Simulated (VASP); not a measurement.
Method: PBE GGA, VASP's PBE PAW potentials (set 64) (plane waves; VASP).

VASP input:

### KPOINTS
```
Automatic
0
gamma
 9 9 1
0 0 0
```

**INCAR**
```
! general
SYSTEM  = HfN(100) slab
PREC    = Normal
ENCUT   = 450
LREAL   = .FALSE.
LASPH   = .TRUE.

! electronic loop
EDIFF   = 1E-5
NELM    = 100
NELMIN  = 4
ALGO    = Normal
LMAXMIX = 6

! smearing
ISMEAR  = 1
SIGMA   = 0.1

! functional
GGA     = PE

! ions
IBRION  = 2
NSW     = 50
ISIF    = 2
EDIFFG  = -0.03

! output
LWAVE   = .TRUE.
LCHARG  = .FALSE.

! other
LDIPOL  = .TRUE.
IDIPOL  = 3
DIPOL   = 0.5 0.5 0.5
```

File POSCAR:
```
HfN(100) slab
1
    3.2062957371     0.0000000000     0.0000000000
    0.0000000000     3.2062957371    -0.0000000000
   -0.0000000000    -0.0000000000    24.1165153908
Hf N
4 4
Direct
  0.0000000000   0.5000000000   0.3589850000
  0.5000000000   0.0000000000   0.4529950000
  0.0000000000   0.5000000000   0.5470050000
  0.5000000000   0.0000000000   0.6410150000
  0.0000000000   0.5000000000   0.4529950000
  0.5000000000   0.0000000000   0.3589850000
  0.0000000000   0.5000000000   0.6410150000
  0.5000000000   0.0000000000   0.5470050000
```

POTCAR, in this order: Hf_pv N (PBE.64 set). Program: vasp_std.

Unless said otherwise, spin-orbit coupling is left out, though it shifts the bands of the heavy elements here.

Task: Predict the energy per atom (σ→0), band gap (on the k-mesh).

Result: 
The energy per atom (σ→0) is -10.634 eV/atom and the band gap (on the k-mesh) is none (metal, semimetal or under 0.01 eV).

**OSZICAR**
```
...
   9 F= -.85071656E+02 E0= -.85070988E+02  d E =-.118107E-02
       N       E                     dE             d eps       ncg     rms          rms(c)
DAV:   1    -0.850713849724E+02    0.26958E-03   -0.24218E-01  1080   0.276E+00    0.504E-01
DAV:   2    -0.850721218181E+02   -0.73685E-03   -0.81876E-03  1164   0.479E-01    0.162E-01
DAV:   3    -0.850721017601E+02    0.20058E-04   -0.27612E-04  1364   0.109E-01    0.923E-02
DAV:   4    -0.850721090378E+02   -0.72777E-05   -0.11503E-04  1264   0.705E-02    0.357E-02
DAV:   5    -0.850721035461E+02    0.54917E-05   -0.37231E-05   976   0.434E-02
  10 F= -.85072104E+02 E0= -.85071312E+02  d E =-.448023E-03
```

The cell is a thin slab with vacuum, built from HfN (rock salt): (100) face.
